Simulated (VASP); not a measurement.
Method: HSE06 screened hybrid, VASP's PBE PAW potentials (set 64) (plane waves; VASP).

A VASP calculation is set up with these files.

INCAR:
```
SYSTEM = Al33As31
PREC = Normal
ENCUT = 400
EDIFF = 1E-5
NELM = 50
ALGO = Normal
LREAL = Auto
LASPH = .TRUE.
ISMEAR = 0
SIGMA = 0.05
GGA = PE
LMAXMIX = 4
LWAVE = .FALSE.
LCHARG = .FALSE.
NELMIN = 4
ISYM = 0
NELECT = 253.0
ISPIN = 2
NUPDOWN = 1
MAGMOM = 64*0.0156
LORBIT = 10
HFSCREEN = 0.2
AEXX = 0.25
LHFCALC = .TRUE.
PRECFOCK = Fast
ISIF = 0
```

File POSCAR:
```
Al33As31
11.4648460
  1.0000000184   0.0000000000   0.0000000000
  0.0000000000   1.0000000184   0.0000000000
  0.0000000000   0.0000000000   1.0000000184
Al As
33 31
Cart
  0.4989915098   0.9992611531   0.9995248128
  0.7496120458   0.2500095492   0.9990558372
  0.7497762253   0.9989514657   0.2501410025
  0.0000768963   0.9999104042   0.9999276740
  0.2494309873   0.2490146784   0.9995356987
  0.5000309406   0.4995647803   0.9991664272
  0.7510429503   0.7507984916   0.9993041124
  0.2490360000   0.9989663226   0.2488752065
  0.4926066231   0.2424568116   0.2439397162
  0.6249693086   0.3752318444   0.3769279276
  0.7580587231   0.5075476887   0.2421955396
  0.5001657950   0.9986633997   0.5000915846
  0.7583509423   0.2422022723   0.5083441117
  0.7511248149   0.9990353898   0.7509761952
  0.0008946475   0.5010953501   0.9992447274
  0.2499406993   0.7500740898   0.9999513842
  0.0011949235   0.2500432173   0.2502890477
  0.2490764461   0.4997360691   0.2501464580
  0.5001290543   0.7509100323   0.2504180549
  0.0007883737   0.9990221561   0.5010682774
  0.2484995076   0.2499827499   0.4999789073
  0.4916734408   0.5072713524   0.5087149688
  0.7497433564   0.7510795472   0.4998784080
  0.2499489529   0.9998951735   0.7501204361
  0.5002073232   0.2499113204   0.7514568790
  0.7498210012   0.4999339201   0.7513242082
  0.0008704102   0.7508218248   0.2489138889
  0.0012481341   0.4999070718   0.4998841299
  0.2492187776   0.7507595011   0.5010364357
  0.0009238627   0.2489322256   0.7511992032
  0.2488360748   0.5012049652   0.7512877824
  0.4989700071   0.7508371750   0.7511287494
  0.0000809524   0.7501202683   0.7500651105
  0.6259777001   0.1236697750   0.1239699580
  0.8767436865   0.3734049116   0.1232892481
  0.8766984628   0.1232434964   0.3737744901
  0.1249730814   0.1248635732   0.1249386917
  0.3737711024   0.3758501468   0.1240402941
  0.6236635558   0.6263472906   0.1235982862
  0.8750762110   0.8750045376   0.1249717357
  0.3727948182   0.1227474948   0.3769090341
  0.8767256197   0.6266866248   0.3765161471
  0.6235956120   0.1231382174   0.6269171380
  0.8771340828   0.3766426952   0.6272053106
  0.8749717427   0.1248721826   0.8751655978
  0.1250791737   0.6250436739   0.1249993969
  0.3749418606   0.8748199009   0.1250337812
  0.1249965305   0.3750600089   0.3749511655
  0.3734386468   0.6263381666   0.3740192412
  0.6250081385   0.8749746014   0.3749873312
  0.1247987499   0.1247548489   0.6252619378
  0.3724684333   0.3731226612   0.6276305393
  0.6263214476   0.6267352442   0.6269767030
  0.8750104829   0.8749051798   0.6251170068
  0.3748660642   0.1247639677   0.8752159553
  0.6249957947   0.3750034177   0.8751333451
  0.8751184846   0.6251562525   0.8751293533
  0.1249377493   0.8748921324   0.3750493751
  0.1249797167   0.6251571585   0.6251352658
  0.3748713129   0.8748709759   0.6252583000
  0.1250307807   0.3749169687   0.8753884154
  0.3749391156   0.6249881861   0.8752587300
  0.6249572588   0.8750474779   0.8752585353
  0.1249923901   0.8749846314   0.8750414495
```

File KPOINTS:
```
Automatic mesh
0
Gamma
1 1 1
0 0 0
```

POTCAR, in this order: Al As (PBE.64 set). Program: vasp_gam. Read from the step before: WAVECAR.

The run wrote:

**OSZICAR**
```
       N       E                     dE             d eps       ncg     rms          rms(c)
DAV:   1    -0.347042819128E+03   -0.34704E+03   -0.22602E+01   754   0.998E+00    0.447E+01
DAV:   2    -0.347224381350E+03   -0.18156E+00   -0.77368E-01   746   0.191E+00    0.344E+01
DAV:   3    -0.347190477568E+03    0.33904E-01   -0.40851E-02   714   0.399E-01    0.214E+01
DAV:   4    -0.347178614193E+03    0.11863E-01   -0.14228E-02   730   0.196E-01    0.129E+01
DAV:   5    -0.347174898363E+03    0.37158E-02   -0.29017E-03   801   0.901E-02    0.765E+00
DAV:   6    -0.347173517493E+03    0.13809E-02   -0.53679E-04   714   0.432E-02    0.449E+00
DAV:   7    -0.347173047362E+03    0.47013E-03   -0.18496E-04   714   0.264E-02    0.260E+00
DAV:   8    -0.347172905661E+03    0.14170E-03   -0.63504E-05   674   0.156E-02    0.149E+00
DAV:   9    -0.347172867663E+03    0.37998E-04   -0.17142E-05   410   0.926E-03    0.867E-01
DAV:  10    -0.347172863414E+03    0.42485E-05   -0.99519E-06   378   0.754E-03
   1 F= -.34717286E+03 E0= -.34717286E+03  d E =-.596575E-13  mag=     1.0000
```

### OUTCAR
```
------------------------ aborting loop because EDIFF is reached ----------------------------------------
  volume of cell :     1506.97
      direct lattice vectors                 reciprocal lattice vectors
    11.464846211  0.000000000  0.000000000     0.087223150  0.000000000  0.000000000
     0.000000000 11.464846211  0.000000000     0.000000000  0.087223150  0.000000000
     0.000000000  0.000000000 11.464846211     0.000000000  0.000000000  0.087223150
  FREE ENERGIE OF THE ION-ELECTRON SYSTEM (eV)
  ---------------------------------------------------
  free  energy   TOTEN  =      -347.1728634143 eV

  energy  without entropy=     -347.1728634143  energy(sigma->0) =     -347.17286341

  exchange ACFDT corr.  =         0.00000000  see jH, gK, PRB 81, 115126

 total charge

# of ion       s       p       d       tot
------------------------------------------
    1        0.449   0.371   0.000   0.820
    2        0.447   0.371   0.000   0.818
    3        0.447   0.371   0.000   0.818
    4        0.447   0.370   0.000   0.817
    5        0.449   0.371   0.000   0.820
    6        0.447   0.371   0.000   0.818
    7        0.449   0.370   0.000   0.820
    8        0.449   0.371   0.000   0.820
    9        0.470   0.372   0.000   0.842
   10        0.552   0.356   0.000   0.908
   11        0.471   0.373   0.000   0.845
   12        0.447   0.372   0.000   0.818
   13        0.470   0.372   0.000   0.842
   14        0.449   0.371   0.000   0.820
   15        0.449   0.371   0.000   0.820
   16        0.447   0.370   0.000   0.817
   17        0.447   0.372   0.000   0.818
   18        0.447   0.372   0.000   0.818
   19        0.447   0.371   0.000   0.818
   20        0.449   0.371   0.000   0.820
   21        0.447   0.372   0.000   0.818
   22        0.470   0.373   0.000   0.843
   23        0.447   0.371   0.000   0.818
   24        0.447   0.370   0.000   0.817
   25        0.447   0.372   0.000   0.818
   26        0.447   0.372   0.000   0.818
   27        0.449   0.371   0.000   0.820
   28        0.447   0.372   0.000   0.819
   29        0.449   0.371   0.000   0.820
   30        0.449   0.371   0.000   0.820
   31        0.449   0.371   0.000   0.820
   32        0.449   0.371   0.000   0.820
   33        0.447   0.370   0.000   0.817
   34        1.202   1.703   0.023   2.928
   35        1.202   1.703   0.023   2.929
   36        1.202   1.703   0.024   2.929
   37        1.198   1.714   0.023   2.935
   38        1.202   1.703   0.024   2.929
   39        1.202   1.702   0.023   2.928
   40        1.198   1.714   0.023   2.935
   41        1.202   1.703   0.023   2.929
   42        1.202   1.703   0.023   2.928
   43        1.202   1.703   0.023   2.928
   44        1.202   1.703   0.024   2.929
   45        1.198   1.714   0.023   2.935
   46        1.198   1.714   0.023   2.935
   47        1.198   1.714   0.023   2.935
   48        1.197   1.719   0.023   2.940
   49        1.202   1.703   0.024   2.928
   50        1.197   1.719   0.023   2.939
   51        1.198   1.714   0.023   2.935
   52        1.202   1.703   0.023   2.929
   53        1.202   1.703   0.024   2.928
   54        1.198   1.714   0.023   2.935
   55        1.198   1.714   0.023   2.935
   56        1.197   1.719   0.023   2.939
   57        1.198   1.714   0.023   2.935
   58        1.203   1.706   0.023   2.932
   59        1.198   1.714   0.023   2.935
   60        1.198   1.714   0.023   2.935
   61        1.203   1.706   0.023   2.932
   62        1.198   1.714   0.023   2.935
   63        1.203   1.705   0.023   2.931
   64        1.198   1.711   0.023   2.932
--------------------------------------------------
tot         52.173  65.224   0.722 118.118

 magnetization (x)

# of ion       s       p       d       tot
------------------------------------------
    1        0.000   0.004   0.000   0.004
    2       -0.000  -0.000   0.000  -0.000
    3       -0.001  -0.001   0.000  -0.001
    4       -0.000   0.000   0.000   0.000
    5        0.000   0.004   0.000   0.004
    6       -0.000  -0.000   0.000  -0.000
    7       -0.001  -0.004   0.000  -0.005
    8        0.000   0.001   0.000   0.001
    9        0.011   0.044   0.000   0.055
   10       -0.002   0.085   0.000   0.083
   11       -0.015  -0.060   0.000  -0.075
   12        0.000   0.000   0.000   0.000
   13        0.010   0.045   0.000   0.055
   14        0.000   0.001   0.000   0.001
   15       -0.001  -0.004   0.000  -0.005
   16       -0.000   0.000   0.000   0.000
   17       -0.000  -0.000   0.000  -0.000
   18       -0.001  -0.001   0.000  -0.001
   19       -0.000  -0.000   0.000  -0.000
   20        0.000   0.004   0.000   0.004
   21        0.000   0.000   0.000   0.000
...
```
(Selected blocks of OUTCAR.)

File OUTCAR:
```
 val. band max:        3.4666193677   @ k =   0.0000   0.0000   0.0000

 cond. band min:       4.3453482592   @ k =   0.0000   0.0000   0.0000


 Fermi energy:         3.6589751326

 spin component 1

 k-point     1 :       0.0000    0.0000    0.0000
  band No.  band energies     occupation
      1      -9.7099      1.00000
      2      -8.9223      1.00000
      3      -8.9213      1.00000
      4      -8.9181      1.00000
      5      -8.9174      1.00000
      6      -8.8986      1.00000
      7      -8.7655      1.00000
      8      -8.3397      1.00000
      9      -8.3346      1.00000
     10      -8.3333      1.00000
     11      -8.3321      1.00000
     12      -8.3245      1.00000
     13      -8.3239      1.00000
     14      -8.3131      1.00000
     15      -8.3129      1.00000
     16      -8.2998      1.00000
     17      -8.2993      1.00000
     18      -8.2858      1.00000
     19      -8.2205      1.00000
     20      -8.2126      1.00000
     21      -8.2123      1.00000
     22      -8.2117      1.00000
     23      -7.8806      1.00000
     24      -7.6582      1.00000
     25      -7.6580      1.00000
     26      -7.6175      1.00000
     27      -7.5986      1.00000
     28      -7.5978      1.00000
     29      -7.5890      1.00000
     30      -7.5882      1.00000
     31      -7.5881      1.00000
     32      -3.5579      1.00000
     33      -2.7964      1.00000
     34      -2.7957      1.00000
     35      -2.7931      1.00000
     36      -2.7809      1.00000
     37      -2.6968      1.00000
     38      -2.6958      1.00000
     39      -2.6610      1.00000
     40      -2.3812      1.00000
     41      -2.3727      1.00000
     42      -2.3718      1.00000
     43      -2.3300      1.00000
     44      -2.3289      1.00000
     45      -2.2663      1.00000
     46      -1.7699      1.00000
     47      -1.7670      1.00000
     48      -1.7556      1.00000
     49      -1.7486      1.00000
...
```

The cell is charged, with a uniform compensating background. The supercell is sampled at Γ alone, which is coarse: total energies, pressure and levels can be off, energies of defects by several tenths of an eV.

The cell is a supercell with a defect, built from AlAs (zinc blende): Al_As, charge +1. The run held one more spin-up than spin-down electron (NUPDOWN = 1). The moments on the atoms around the defect have both signs, so this is a broken-symmetry state with antiparallel spins, not a plain one with a single unpaired electron. The defect has three electrons in a nearly threefold level, so a state with three unpaired electrons may lie lower; it was not tried here. The lowest empty levels belong to the defect, so the printed "cond. band min" is not the host's conduction band edge. The cell's shape comes from a PBE relaxation.
